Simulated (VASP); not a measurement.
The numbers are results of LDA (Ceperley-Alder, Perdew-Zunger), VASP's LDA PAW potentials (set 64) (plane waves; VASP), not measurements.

The input files of a VASP run:

**POSCAR**
```
ScBi
1
    0.0000000000     3.0777590000     3.0777590000
    3.0777590000     0.0000000000     3.0777590000
    3.0777590000     3.0777590000     0.0000000000
Sc Bi
1 1
Direct
  0.5000000000   0.5000000000   0.5000000000
  0.0000000000   0.0000000000   0.0000000000
```

**INCAR**
```
SYSTEM  =  ScBi
PREC  =  Accurate; ENCUT  =  300; LREAL  =  .FALSE.
LASPH  =  .TRUE.
EDIFF  =  1E-6; NELM  =  100; ALGO  =  Normal
LMAXMIX  =  4
ISMEAR  =  0; SIGMA  =  0.2
ISIF  =  2
LWAVE  =  .FALSE.; LCHARG  =  .FALSE.
```

**KPOINTS**
```
Automatic mesh
0
gamma
8 8 8
0 0 0
```

POTCAR, in this order: Sc_sv Bi_d (LDA.64 set). Program: vasp_std.

Output of the run:

OSZICAR:
```
       N       E                     dE             d eps       ncg     rms          rms(c)
DAV:   1     0.237601610818E+03    0.23760E+03   -0.10792E+04  1082   0.118E+03
DAV:   2     0.100901197897E+01   -0.23659E+03   -0.23525E+03  1090   0.470E+02
DAV:   3    -0.140281429990E+02   -0.15037E+02   -0.14549E+02  1442   0.126E+02
DAV:   4    -0.144265482467E+02   -0.39841E+00   -0.39738E+00  1480   0.216E+01
DAV:   5    -0.144377524819E+02   -0.11204E-01   -0.11196E-01  1555   0.342E+00    0.654E+00
DAV:   6    -0.127035395387E+02    0.17342E+01   -0.70391E+00  1398   0.237E+01    0.149E+00
DAV:   7    -0.126721545428E+02    0.31385E-01   -0.15767E-01  1341   0.480E+00    0.890E-01
DAV:   8    -0.126602035093E+02    0.11951E-01   -0.46699E-02  1400   0.241E+00    0.219E-01
DAV:   9    -0.126600626173E+02    0.14089E-03   -0.56578E-03  1400   0.112E+00    0.107E-01
DAV:  10    -0.126599718521E+02    0.90765E-04   -0.24264E-03  1389   0.496E-01    0.438E-02
DAV:  11    -0.126599016925E+02    0.70160E-04   -0.48966E-04  1392   0.209E-01    0.120E-02
DAV:  12    -0.126599019933E+02   -0.30089E-06   -0.42056E-05  1352   0.716E-02    0.766E-03
DAV:  13    -0.126599007486E+02    0.12448E-05   -0.52365E-06  1245   0.282E-02    0.154E-03
DAV:  14    -0.126599006861E+02    0.62435E-07   -0.58158E-07   700   0.116E-02
   1 F= -.12659901E+02 E0= -.12654640E+02  d E =-.105216E-01
```

File OUTCAR:
```
------------------------ aborting loop because EDIFF is reached ----------------------------------------
  FORCE on cell =-STRESS in cart. coord.  units (eV):
  Direction    XX          YY          ZZ          XY          YZ          ZX
  --------------------------------------------------------------------------------------
  Total       -2.7756029     -2.7756029     -2.7756029      0.0000000      0.0000000     -0.0000000
  in kB      -76.2665477    -76.2665477    -76.2665477      0.0000000      0.0000000     -0.0000000
  external PRESSURE =     -76.2665477 kB  Pullay stress =       0.0000000 kB
  volume of cell :       58.31
      direct lattice vectors                 reciprocal lattice vectors
     0.000000000  3.077759000  3.077759000    -0.162455865  0.162455865  0.162455865
     3.077759000  0.000000000  3.077759000     0.162455865 -0.162455865  0.162455865
     3.077759000  3.077759000  0.000000000     0.162455865  0.162455865 -0.162455865
  FREE ENERGIE OF THE ION-ELECTRON SYSTEM (eV)
  ---------------------------------------------------
  free  energy   TOTEN  =       -12.6599006861 eV

  energy  without entropy=      -12.6493791326  energy(sigma->0) =      -12.65463991
```
(Selected blocks of OUTCAR.)

At this cut-off the stress carries a Pulay error, which pulls relaxed volumes low.

The structure comes from a computed database's ScBi entry (Fm-3m); how it stands against other phases isn't given here. The cell was not relaxed at this level.
